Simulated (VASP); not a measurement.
Here is the system:

```xyz
3
Lattice="2.9914 0.0000 0.0000 -1.4957 2.5906 0.0000 0.0000 0.0000 3.2625" Properties=species:S:1:pos:R:3 pbc="T T T"
Al    -0.0208     0.0648    -0.0091
B      1.4566     0.8359     1.6655
B      0.0600     1.6899     1.6062
```

The numbers are results of PBE GGA, VASP's PBE PAW potentials (set 64) (plane waves; VASP), not measurements. Numerical set-up: 400 eV cut-off, 13×13×10 Γ-centred mesh shifted by (0.5, 0.5, 0.5), Gaussian smearing of 0.10 eV, potentials Al B.

At this cut-off the stress carries a Pulay error, which pulls relaxed volumes low.

Q: Which forces act on the atoms, in eV/Å?

A: 
```
atom      Fx      Fy      Fz
----  ------  ------  ------
Al1    0.069  -0.380   0.112
B2     1.963  -0.268  -0.336
B3    -2.033   0.648   0.223
```

Q: Give the stress tensor in GPa (positive for a compressed cell).

A: 
```
 6.51  -2.74   0.36
-2.74   5.10  -0.32
 0.36  -0.32   4.72
```
The pressure is its mean diagonal, 5.44 GPa.

The structure comes from a computed database's AlB2 entry; how it stands against other phases isn't given here. The cell was not relaxed at this level, atoms are displaced from their ideal sites. The electron count is odd and the run is not spin-polarised, which forces a metal.
